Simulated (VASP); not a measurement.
Method: LDA (Ceperley-Alder, Perdew-Zunger), VASP's LDA PAW potentials (set 64) (plane waves; VASP).

VASP input:

POSCAR:
```
Si
5.2692450
  0.9999999083   0.0000000000   0.0000000000
  0.0000000000   0.7265765674   0.0000000000
  0.0000000000   0.0000000000   0.7313282273
Si
4
Cartesian
  0.0004287292   0.0000000000   0.0000000000
  0.2495712479   0.0000000000   0.3656641137
  0.5004286833   0.3632882837   0.3656641137
  0.7495712020   0.3632882837   0.0000000000
```

### KPOINTS
```
Automatic mesh
0
Gamma
4 6 6
0 0 0
```

**INCAR**
```
NELM = 100   ! most electronic steps
ISIF = 2
ENCUT = 400   ! plane-wave cut-off (eV)
LCHARG = .FALSE.
LREAL = .FALSE.
PREC = Accurate
SYSTEM = Si
LASPH = .TRUE.
ISMEAR = 0
EDIFF = 1E-6   ! SCF stop (eV)
SIGMA = 0.05   ! width (eV)
LORBIT = 11   ! lm-projected
LWAVE = .TRUE.
ALGO = Normal
```

**KPOINTS_OPT**
```
k-points along high-symmetry lines
15
Line-mode
Reciprocal
  0.000000   0.000000   0.000000 ! GAMMA
  0.500000   0.500000   0.000000 ! S

  0.000000   0.000000   0.000000 ! GAMMA
  0.000000   0.000000   0.500000 ! Z

  0.000000   0.000000   0.000000 ! GAMMA
  0.500000   0.000000   0.000000 ! X

  0.000000   0.000000   0.000000 ! GAMMA
  0.000000   0.500000   0.000000 ! Y

  0.000000   0.000000   0.000000 ! GAMMA
  0.500000   0.000000   0.500000 ! U

  0.000000   0.000000   0.000000 ! GAMMA
  0.000000   0.500000   0.500000 ! T

  0.500000   0.500000   0.000000 ! S
  0.500000   0.500000   0.500000 ! R

  0.000000   0.000000   0.500000 ! Z
  0.500000   0.500000   0.500000 ! R
```

POTCAR, in this order: Si (LDA.64 set). Program: vasp_std.

Output

### OUTCAR
```
 ion  position               nearest neighbor table
   1  0.000  0.000  0.000-   4 2.33   4 2.33   2 2.33   2 2.33
   2  0.250  0.000  0.500-   3 2.33   3 2.33   1 2.33   1 2.33
   3  0.500  0.500  0.500-   2 2.33   2 2.33   4 2.33   4 2.33
   4  0.750  0.500  0.000-   1 2.33   1 2.33   3 2.33   3 2.33
  LATTYP: Found a simple orthorhombic cell.
 ALAT       =     3.8285099448
 B/A-ratio  =     1.0065397924
 C/A-ratio  =     1.3763173121
 Subroutine PRICEL returns following result:
  LATTYP: Found a body centered orthorhombic cell.
 ALAT       =     3.8285099448
 B/A-ratio  =     1.0065397924
 C/A-ratio  =     1.3763173121
 Subroutine GETGRP returns: Found  8 space group operations
The static configuration has the point symmetry C_2v.
 The point group associated with its full space group is D_2h.
The dynamic configuration has the point symmetry C_2v.
 Subroutine INISYM returns: Found  8 space group operations
 Subroutine IBZKPT returns following result:
 Found     48 irreducible k-points:

 Following reciprocal coordinates:
            Coordinates               Weight
  0.000000  0.000000  0.000000      1.000000
  0.250000  0.000000  0.000000      2.000000
  0.500000  0.000000  0.000000      1.000000
  0.000000  0.166667  0.000000      2.000000
  0.250000  0.166667  0.000000      4.000000
  0.500000  0.166667  0.000000      2.000000
  0.000000  0.333333  0.000000      2.000000
  0.250000  0.333333  0.000000      4.000000
  0.500000  0.333333  0.000000      2.000000
  0.000000  0.500000  0.000000      1.000000
  0.250000  0.500000  0.000000      2.000000
  0.500000  0.500000  0.000000      1.000000
  0.000000  0.000000  0.166667      2.000000
  0.250000  0.000000  0.166667      4.000000
  0.500000  0.000000  0.166667      2.000000
  0.000000  0.166667  0.166667      4.000000
  0.250000  0.166667  0.166667      8.000000
  0.500000  0.166667  0.166667      4.000000
  0.000000  0.333333  0.166667      4.000000
  0.250000  0.333333  0.166667      8.000000
  0.500000  0.333333  0.166667      4.000000
  0.000000  0.500000  0.166667      2.000000
  0.250000  0.500000  0.166667      4.000000
  0.500000  0.500000  0.166667      2.000000
  0.000000  0.000000  0.333333      2.000000
  0.250000  0.000000  0.333333      4.000000
  0.500000  0.000000  0.333333      2.000000
  0.000000  0.166667  0.333333      4.000000
  0.250000  0.166667  0.333333      8.000000
  0.500000  0.166667  0.333333      4.000000
  0.000000  0.333333  0.333333      4.000000
  0.250000  0.333333  0.333333      8.000000
  0.500000  0.333333  0.333333      4.000000
  0.000000  0.500000  0.333333      2.000000
  0.250000  0.500000  0.333333      4.000000
  0.500000  0.500000  0.333333      2.000000
  0.000000  0.000000  0.500000      1.000000
  0.250000  0.000000  0.500000      2.000000
  0.500000  0.000000  0.500000      1.000000
  0.000000  0.166667  0.500000      2.000000
   k-points           NKPTS =     48   k-points in BZ     NKDIM =     48   number of bands    NBANDS=     12
   number of dos      NEDOS =    301   number of ions     NIONS =      4
   total plane-waves  NPLWV =  28224
   dimension x,y,z NGX =    36 NGY =   28 NGZ =   28
   dimension x,y,z NGXF=    72 NGYF=   56 NGZF=   56
   ions per type =               4
   PREC   = accura    normal or accurate (medium, high low for compatibility)
   ISTART =      0    job   : 0-new  1-cont  2-samecut
   ICHARG =      2    charge: 1-file 2-atom 10-const
   ISPIN  =      1    spin polarized calculation?
   LNONCOLLINEAR =      F non collinear calculations
...
```

OSZICAR:
```
       N       E                     dE             d eps       ncg     rms          rms(c)
DAV:   1     0.223712909667E+02    0.22371E+02   -0.51310E+03  1152   0.856E+02
DAV:   2    -0.224386789858E+02   -0.44810E+02   -0.41063E+02  1684   0.128E+02
DAV:   3    -0.243381542507E+02   -0.18995E+01   -0.18793E+01  1452   0.261E+01
DAV:   4    -0.243682086642E+02   -0.30054E-01   -0.29986E-01  1420   0.415E+00
DAV:   5    -0.243689526374E+02   -0.74397E-03   -0.74345E-03  1432   0.561E-01    0.735E+00
DAV:   6    -0.239777783515E+02    0.39117E+00   -0.20232E-01  1312   0.248E+00    0.444E+00
DAV:   7    -0.238034233425E+02    0.17436E+00   -0.38385E-01  1304   0.342E+00    0.344E-01
DAV:   8    -0.238035514635E+02   -0.12812E-03   -0.24257E-02  1356   0.105E+00    0.899E-02
DAV:   9    -0.238034376427E+02    0.11382E-03   -0.84751E-04  1384   0.186E-01    0.799E-02
DAV:  10    -0.238034635969E+02   -0.25954E-04   -0.60403E-05  1380   0.554E-02    0.651E-02
DAV:  11    -0.238034630379E+02    0.55891E-06   -0.28690E-06  1272   0.124E-02
   1 F= -.23803463E+02 E0= -.23803426E+02  d E =-.741584E-04
       N       E                     dE             ncg
       N       E                     dE             ncg
       N       E                     dE             ncg
```

File OUTCAR:
```
------------------------ aborting loop because EDIFF is reached ----------------------------------------
  FORCE on cell =-STRESS in cart. coord.  units (eV):
  Direction    XX          YY          ZZ          XY          YZ          ZX
  --------------------------------------------------------------------------------------
  Total        1.4852449      0.5348019      0.0323294      0.0000000      0.0000000      0.0000000
  in kB       30.6104565     11.0221088      0.6663000      0.0000000      0.0000000      0.0000000
  external PRESSURE =      14.0996218 kB  Pullay stress =       0.0000000 kB
  volume of cell :       77.74
      direct lattice vectors                 reciprocal lattice vectors
     5.269244517  0.000000000  0.000000000     0.189780527  0.000000000  0.000000000
     0.000000000  3.828509945  0.000000000     0.000000000  0.261198224  0.000000000
     0.000000000  0.000000000  3.853547605     0.000000000  0.000000000  0.259501141
 POSITION                                       TOTAL-FORCE (eV/Angst)
 -----------------------------------------------------------------------------------
      0.00226      0.00000      0.00000         0.007945     -0.000000     -0.000000
      1.31505      0.00000      1.92677        -0.007945     -0.000000      0.000000
      2.63688      1.91425      1.92677         0.007945      0.000000     -0.000000
      3.94967      1.91425      0.00000        -0.007945      0.000000      0.000000
 -----------------------------------------------------------------------------------
    total drift:                               -0.000000     -0.000000      0.000000
  FREE ENERGIE OF THE ION-ELECTRON SYSTEM (eV)
  ---------------------------------------------------
  free  energy   TOTEN  =       -23.8034630379 eV

  energy  without entropy=      -23.8033888795  energy(sigma->0) =      -23.80342596

 total charge

# of ion       s       p       d       tot
------------------------------------------
    1        0.758   0.968   0.000   1.726
    2        0.758   0.968   0.000   1.726
    3        0.758   0.968   0.000   1.726
    4        0.758   0.968   0.000   1.726
--------------------------------------------------
tot          3.033   3.870   0.000   6.903
```
(Selected blocks of OUTCAR.)

The compound is Si in the diamond structure. This cell is a film held at an in-plane strain of -2 % and +0 %.
